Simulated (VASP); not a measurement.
All values below come from PBEsol GGA, VASP's PBE PAW potentials (set 64) (plane waves; VASP).

A VASP calculation is set up with these files.

File POSCAR:
```
V3Si
1
    4.6422212434    -0.0000000000     0.0000000000
    0.0000000000     4.6422212434     0.0000000000
   -0.0000000000     0.0000000000     4.6422212434
V Si
6 2
Direct
  0.2500000000   0.0000000000   0.5000000000
  0.5000000000   0.2500000000   0.0000000000
  0.5000000000   0.7500000000   0.0000000000
  0.7500000000   0.0000000000   0.5000000000
  0.0000000000   0.5000000000   0.7500000000
  0.0000000000   0.5000000000   0.2500000000
  0.5000000000   0.5000000000   0.5000000000
  0.0000000000   0.0000000000   0.0000000000
```

**INCAR**
```
SYSTEM = V3Si
PREC = Accurate
ENCUT = 400
EDIFF = 1E-7
NELM = 100
ALGO = Normal
LREAL = .FALSE.
LASPH = .TRUE.
ISMEAR = -5
GGA = PS
LMAXMIX = 4
LWAVE = .FALSE.
LCHARG = .TRUE.
LORBIT = 11
NEDOS = 601
ISIF = 2
LEFG = .TRUE.
```

### KPOINTS
```
Automatic mesh
0
Gamma
  8 8 8
0 0 0
```

POTCAR, in this order: V_sv Si (PBE.64 set). Program: vasp_std.

What VASP printed:

**OSZICAR**
```
       N       E                     dE             d eps       ncg     rms          rms(c)
DAV:   1     0.118266112145E+04    0.11827E+04   -0.44500E+04  3682   0.159E+03
DAV:   2    -0.367122076810E+01   -0.11863E+04   -0.11680E+04  3589   0.587E+02
DAV:   3    -0.813230116597E+02   -0.77652E+02   -0.75550E+02  4597   0.154E+02
DAV:   4    -0.837334652492E+02   -0.24105E+01   -0.23766E+01  4428   0.258E+01
DAV:   5    -0.837739212186E+02   -0.40456E-01   -0.40330E-01  4316   0.346E+00    0.556E+01
DAV:   6    -0.738609682791E+02    0.99130E+01   -0.77268E+01  4028   0.526E+01    0.690E+00
DAV:   7    -0.735063053462E+02    0.35466E+00   -0.32342E+00  4118   0.110E+01    0.661E+00
DAV:   8    -0.734110715509E+02    0.95234E-01   -0.40587E-01  4145   0.227E+00    0.693E-01
DAV:   9    -0.734070300733E+02    0.40415E-02   -0.21746E-02  4505   0.630E-01    0.497E-01
DAV:  10    -0.734061319191E+02    0.89815E-03   -0.32630E-03  4546   0.367E-01    0.143E-01
DAV:  11    -0.734061487387E+02   -0.16820E-04   -0.12774E-04  4388   0.732E-02    0.482E-02
DAV:  12    -0.734061460425E+02    0.26962E-05   -0.24695E-05  4280   0.278E-02    0.193E-02
DAV:  13    -0.734061408192E+02    0.52234E-05   -0.91782E-06  3897   0.110E-02    0.463E-03
DAV:  14    -0.734061410764E+02   -0.25725E-06   -0.21388E-07  3161   0.256E-03    0.208E-03
DAV:  15    -0.734061417121E+02   -0.63570E-06   -0.10724E-07  2477   0.175E-03    0.587E-04
DAV:  16    -0.734061416851E+02    0.26994E-07   -0.15914E-08  2307   0.685E-04
   1 F= -.73406142E+02 E0= -.73406142E+02  d E =0.000000E+00
```

File OUTCAR:
```
------------------------ aborting loop because EDIFF is reached ----------------------------------------
  FORCE on cell =-STRESS in cart. coord.  units (eV):
  Direction    XX          YY          ZZ          XY          YZ          ZX
  --------------------------------------------------------------------------------------
  Total        0.0408501      0.0408501      0.0408501     -0.0000000      0.0000000     -0.0000000
  in kB        0.6542241      0.6542241      0.6542241     -0.0000000      0.0000000     -0.0000000
  external PRESSURE =       0.6542241 kB  Pullay stress =       0.0000000 kB
  volume of cell :      100.04
      direct lattice vectors                 reciprocal lattice vectors
     4.642221243  0.000000000  0.000000000     0.215414119  0.000000000  0.000000000
     0.000000000  4.642221243  0.000000000     0.000000000  0.215414119  0.000000000
     0.000000000  0.000000000  4.642221243     0.000000000  0.000000000  0.215414119
  FREE ENERGIE OF THE ION-ELECTRON SYSTEM (eV)
  ---------------------------------------------------
  free  energy   TOTEN  =       -73.4061416851 eV

  energy  without entropy=      -73.4061416851  energy(sigma->0) =      -73.40614169

 total charge

# of ion       s       p       d       tot
------------------------------------------
    1        2.313   6.253   3.206  11.772
    2        2.313   6.253   3.206  11.772
    3        2.313   6.253   3.206  11.772
    4        2.313   6.253   3.206  11.772
    5        2.313   6.253   3.206  11.772
    6        2.313   6.253   3.206  11.772
    7        0.731   0.975   0.000   1.706
    8        0.731   0.975   0.000   1.706
--------------------------------------------------
tot         15.341  39.467  19.234  74.042
```
(Selected blocks of OUTCAR.)

**OUTCAR**
```
 val. band max:       10.7423956595   @ k =   0.5000   0.5000   0.0000

 cond. band min:      10.6651913791   @ k =   0.0000   0.0000   0.0000


 Fermi energy:        10.6657387144

 k-point     1 :       0.0000    0.0000    0.0000
  band No.  band energies     occupation
      1     -52.8112      2.00000
      2     -52.7189      2.00000
      3     -52.7189      2.00000
      4     -52.4700      2.00000
      5     -52.4700      2.00000
      6     -52.4700      2.00000
      7     -27.5274      2.00000
      8     -27.5274      2.00000
      9     -27.3871      2.00000
     10     -26.8532      2.00000
     11     -26.8532      2.00000
     12     -26.8532      2.00000
     13     -26.5195      2.00000
     14     -26.5195      2.00000
     15     -26.5195      2.00000
     16     -26.5018      2.00000
     17     -26.5018      2.00000
     18     -26.5018      2.00000
     19     -26.4168      2.00000
     20     -26.4168      2.00000
     21     -26.4168      2.00000
     22     -25.9323      2.00000
     23     -25.9323      2.00000
     24     -25.9323      2.00000
     25       0.6105      2.00000
     26       2.9443      2.00000
     27       6.9735      2.00000
     28       6.9735      2.00000
     29       6.9735      2.00000
     30       7.4672      2.00000
     31       7.4672      2.00000
     32       7.4672      2.00000
     33       8.0235      2.00000
     34       8.0235      2.00000
     35       8.7109      2.00000
     36       8.7109      2.00000
     37       8.7109      2.00000
     38       8.8152      2.00000
     39       9.6997      2.00000
     40      10.0505      2.00000
     41      10.0505      2.00000
     42      10.0505      2.00000
     43      10.6652      0.00047
     44      10.6652      0.00018
     45      12.7812      0.00000
     46      12.7812      0.00000
     47      12.7812      0.00000
     48      13.5025      0.00000
     49      13.5044      0.00000
     50      13.6849      0.00000
     51      13.6959      0.00000
...
```

For a metal the tetrahedron method with Blöchl corrections gives inexact stress and forces.

The compound is V3Si in the A15 structure. It was relaxed first. The run is not spin-polarised, so no magnetic state was tried.
